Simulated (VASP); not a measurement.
A hop in Cu (fcc): H adatom between hollow sites of the close-packed face, in a supercell of 28 atoms. Nudged elastic band with 3 images between relaxed ends, without a climbing image, so the barrier is a lower bound. Level of theory: PBE GGA, VASP's PBE PAW potentials (set 64) (plane waves; VASP). Settings: PREC = Normal, LREAL = Auto, ISYM = 0, 400 eV cut-off, 2×2×1 Monkhorst-Pack mesh, first-order Methfessel-Paxton smearing of 0.10 eV, potentials Cu H.

The cell holds a wide vacuum, so values per volume refer to the whole cell.

First end (POSCAR):

```
Cu27H
1.0
     7.703582    0.000000    0.000000
     3.851791    6.671497    0.000000
     0.000000    0.000000   20.373341
Cu H
27 1
Direct
     0.111147    0.111147    0.451958
     0.443820    0.110975    0.449506
     0.778353    0.110998    0.449501
     0.110975    0.443820    0.449506
     0.444417    0.444417    0.448574
     0.778402    0.443986    0.449502
     0.110998    0.778353    0.449501
     0.443986    0.778402    0.449502
     0.777705    0.777705    0.450829
     0.885230    0.224144    0.552289
     0.224181    0.224181    0.552312
     0.555766    0.221741    0.550608
     0.889122    0.554980    0.551352
     0.221741    0.555766    0.550608
     0.555781    0.555781    0.550593
     0.889068    0.889068    0.551365
     0.224144    0.885230    0.552289
     0.554980    0.889122    0.551352
     0.999711    0.999711    0.652309
     0.334128    0.999717    0.652362
     0.667569    0.997974    0.652860
     0.999717    0.334128    0.652362
     0.332778    0.332778    0.655781
     0.667732    0.332863    0.655764
     0.997974    0.667569    0.652860
     0.332863    0.667732    0.655764
     0.667728    0.667728    0.652863
     0.444428    0.444428    0.699498
```

Last end:

```
Cu27H
1.0
     7.703582    0.000000    0.000000
     3.851791    6.671497    0.000000
     0.000000    0.000000   20.373341
Cu H
27 1
Direct
     0.110944    0.110944    0.450309
     0.444854    0.110956    0.450289
     0.777476    0.111661    0.450489
     0.110956    0.444854    0.450289
     0.443252    0.443252    0.448687
     0.780217    0.443261    0.448686
     0.111661    0.777476    0.450489
     0.443261    0.780217    0.448686
     0.777472    0.777472    0.450451
     0.886919    0.224023    0.551967
     0.222299    0.222299    0.551189
     0.555835    0.223972    0.551977
     0.886873    0.555819    0.551957
     0.223972    0.555836    0.551977
     0.555561    0.555561    0.548579
     0.888833    0.888833    0.551041
     0.224023    0.886919    0.551967
     0.555819    0.886873    0.551957
     1.000149    1.000149    0.652077
     0.332224    1.002391    0.653148
     0.666156    1.000147    0.652117
     1.002391    0.332224    0.653148
     0.332086    0.332087    0.653182
     0.666676    0.333160    0.655634
     1.000147    0.666156    0.652117
     0.333160    0.666676    0.655634
     0.666776    0.666776    0.655628
     0.555564    0.555563    0.699899
```

Task: Predict the energy profile and the barrier.

Result: 
```json
[
 {"image": "0", "path length (Å)": "0.00", "E − E(first end) (eV)": "0.000"},
 {"image": "1", "path length (Å)": "0.38", "E − E(first end) (eV)": "0.084"},
 {"image": "2", "path length (Å)": "0.76", "E − E(first end) (eV)": "0.156"},
 {"image": "3", "path length (Å)": "1.14", "E − E(first end) (eV)": "0.091"},
 {"image": "4", "path length (Å)": "1.52", "E − E(first end) (eV)": "0.007"}
]
```
The highest image is number 2 (counting the first end as 0), 0.76 Å along the path. The barrier is 0.16 eV forward and 0.15 eV back; the ends differ by 0.01 eV.

The cell is a thin slab with vacuum, built from Cu (fcc): H adatom between hollow sites of the close-packed face.
